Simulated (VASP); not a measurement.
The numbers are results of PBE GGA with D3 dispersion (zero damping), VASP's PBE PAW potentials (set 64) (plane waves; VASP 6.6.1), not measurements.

VASP input:

File POSCAR:
```
Au
1
    0.0000000000     2.0486459971     2.0486459971
    2.0486459971     0.0000000000     2.0486459971
    2.0486459971     2.0486459971     0.0000000000
Au
1
Direct
  0.0000000000   0.0000000000   0.0000000000
```

KPOINTS:
```
k-points along high-symmetry lines
15
Line-mode
Reciprocal
  0.000000   0.000000   0.000000 ! GAMMA
  0.500000   0.000000   0.500000 ! X

  0.500000   0.000000   0.500000 ! X
  0.625000   0.250000   0.625000 ! U

  0.375000   0.375000   0.750000 ! K
  0.000000   0.000000   0.000000 ! GAMMA

  0.000000   0.000000   0.000000 ! GAMMA
  0.500000   0.500000   0.500000 ! L

  0.500000   0.500000   0.500000 ! L
  0.500000   0.250000   0.750000 ! W

  0.500000   0.250000   0.750000 ! W
  0.500000   0.000000   0.500000 ! X
```

**INCAR**
```
GGA=PE
LASPH=.True.   ! aspherical one-centre terms
ENCUT=520   ! plane-wave cut-off (eV)
ALGO=Normal   ! blocked Davidson
ISMEAR=0   ! Gaussian
LCHARG=.False.
PREC=Accurate
LMAXMIX=6
LWAVE=.False.
SIGMA=0.05
NELM=100
LORBIT=11   ! lm-projected
ICHARG=11
IVDW=11   ! D3, zero damping
LREAL=.False.   ! projection in real space or not
EDIFF=1E-7   ! SCF stop (eV)
SYSTEM=Au
```

POTCAR, in this order: Au (PBE.64 set). Program: vasp_std. Read from the step before: CHGCAR.

What VASP printed:

**OSZICAR**
```
       N       E                     dE             d eps       ncg     rms          rms(c)
DAV:   1     0.442394571569E+02    0.44239E+02   -0.59084E+03  1788   0.108E+03
DAV:   2    -0.300126134868E+01   -0.47241E+02   -0.43652E+02  1692   0.200E+02
DAV:   3    -0.334591561992E+01   -0.34465E+00   -0.34411E+00  1929   0.178E+01
DAV:   4    -0.334699506118E+01   -0.10794E-02   -0.10794E-02  1807   0.995E-01
DAV:   5    -0.334700264624E+01   -0.75851E-05   -0.75857E-05  1893   0.800E-02
DAV:   6    -0.334700272021E+01   -0.73975E-07   -0.75026E-07  1849   0.729E-03
   1 F= -.40185821E+01 E0= -.40185786E+01  d E =-.705710E-05
```

OUTCAR:
```
 val. band max:       10.1472831744   @ k =   0.5000   0.4286   0.5714

 cond. band min:      10.3715644957   @ k =   0.5000   0.0000   0.5000



 k-point     1 :       0.0000    0.0000    0.0000
  band No.  band energies     occupation
      1      -0.4362      2.00000
      2       4.6795      2.00000
      3       4.6795      2.00000
      4       4.6795      2.00000
      5       6.1702      2.00000
      6       6.1702      2.00000
      7      23.8587      0.00000
      8      27.8073      0.00000
      9      27.8073      0.00000

 k-point     2 :       0.0357    0.0000    0.0357
  band No.  band energies     occupation
      1      -0.3770      2.00000
      2       4.6488      2.00000
      3       4.7059      2.00000
      4       4.7059      2.00000
      5       6.1372      2.00000
      6       6.1832      2.00000
      7      23.9307      0.00000
      8      27.5802      0.00000
      9      27.7732      0.00000

 k-point     3 :       0.0714    0.0000    0.0714
  band No.  band energies     occupation
      1      -0.2008      2.00000
      2       4.5591      2.00000
      3       4.7847      2.00000
      4       4.7847      2.00000
      5       6.0419      2.00000
      6       6.2219      2.00000
      7      24.1422      0.00000
      8      27.0711      0.00000
      9      27.6451      0.00000

 k-point     4 :       0.1071    0.0000    0.1071
  band No.  band energies     occupation
      1       0.0875      2.00000
      2       4.4179      2.00000
      3       4.9149      2.00000
      4       4.9149      2.00000
      5       5.8943      2.00000
      6       6.2847      2.00000
      7      24.4799      0.00000
      8      26.5233      0.00000
      9      27.3534      0.00000

 k-point     5 :       0.1429    0.0000    0.1429
  band No.  band energies     occupation
      1       0.4777      2.00000
      2       4.2360      2.00000
      3       5.0946      2.00000
      4       5.0946      2.00000
...
```

The density is held fixed in this step, so its total energy and stress have no physical meaning. Unless said otherwise, spin-orbit coupling is left out, though it shifts the bands of the heavy elements here.

Gold is a metal: the printed band edges are only the highest level counted as filled and the lowest counted as empty among the sampled points of the path, and their distance is no band gap. The electrons were filled in over these path points alone, not over a uniform mesh, so the occupations near the Fermi level, and the Fermi level that they imply, aren't reliable. The true one comes from the self-consistent run on a uniform mesh.

The compound is Au in the fcc structure. It was relaxed first.
